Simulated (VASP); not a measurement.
OSZICAR of a VASP run on LiSi64:

### OSZICAR
```
       N       E                     dE             d eps       ncg     rms          rms(c)
DAV:   1    -0.354220440345E+03   -0.35422E+03   -0.74858E-06   768   0.585E-03    0.212E-03
RMM:   2    -0.354220440328E+03    0.17106E-07   -0.64664E-07   375   0.158E-03    0.913E-04
RMM:   3    -0.354220440315E+03    0.12729E-07   -0.16845E-07   334   0.808E-04    0.421E-04
RMM:   4    -0.354220440318E+03   -0.24229E-08   -0.28638E-08   179   0.513E-04
   1 F= -.35422044E+03 E0= -.35420244E+03  d E =-.360040E-01  mag=     1.0000
```

### Question
Which electronic solver shows in the log?

### Answer
It is blocked Davidson (ALGO = Normal, or the opening steps of other solvers) and then RMM-DIIS (ALGO = Fast or VeryFast). The INCAR had ALGO = Fast.

### Question
How was spin treated?

### Answer
Collinear spin (ISPIN = 2): the summary line carries one mag value, 1.00 μB in the cell.

### Question
Can the final energy be trusted as converged?

### Answer
Self-consistency was reached. It stopped with EDIFF = 1E-6, NELM = 100 (PBE GGA, plane waves, VASP's PBE PAW potentials (set 64)).  The cell is charged, with a uniform compensating background.  The supercell is sampled at Γ alone, which is coarse: total energies, pressure and levels can be off, energies of defects by several tenths of an eV.

The cell is a supercell with a defect, built from Si (diamond): Li_i, charge +2. Lithium has only one valence electron to give, so the second one is taken from silicon's valence band: this is Li⁺ with a hole spread over the host, not a true +2 state of the defect. The total moment is imposed (NUPDOWN = 1), the smallest that an odd number of electrons (255) allows with whole spins.
